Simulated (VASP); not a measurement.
Data:

```xyz
3
Lattice="3.8745 0.0000 0.0000 -1.9373 3.3554 0.0000 0.0000 0.0000 7.1805" Properties=species:S:1:pos:R:3 pbc="T T T"
Mg     0.0000     0.0000     0.0000
Br     0.0000     2.2370     1.5084
Br     1.9373     1.1185     5.6722
```

Computed with PBE GGA, VASP's PBE PAW potentials (set 64) (plane waves; VASP). Run with 400 eV cut-off, Gaussian smearing of 0.050 eV, potentials Mg Br.

Without a dispersion term in the relaxation, distances and binding between the weakly bound layers, chains or molecules are unreliable, and so is what depends on them.

Problem. Give the energies of bands 3 to 11 at the high-symmetry points, in eV from the valence-band maximum.

Solution. 
```
band      Γ      M      K      A      L      H
----  -----  -----  -----  -----  -----  -----
3     -2.85  -3.19  -2.80  -2.61  -3.21  -2.76
4     -0.33  -2.59  -2.20  -0.67  -2.67  -2.28
5     -0.33  -1.20  -2.20  -0.31  -1.05  -2.28
6     -0.17  -1.07  -1.60  -0.31  -1.01  -1.66
7      0.00  -0.53  -0.65  -0.01  -0.53  -0.50
8      0.00  -0.37  -0.65  -0.01  -0.41  -0.50
9      4.47   5.46   6.17   5.24   5.38   6.49
10     6.09   6.81   8.60   5.99   6.72   7.79
11     8.76   7.40   8.60   8.34   7.45   7.79
```

The gap is direct, 4.47 eV, from the valence maximum at Γ to the conduction minimum at Γ.

The structure comes from a computed database's MgBr2 entry (P-3m1); how it stands against other phases isn't given here. It was relaxed first, which changed the volume by +13 %.
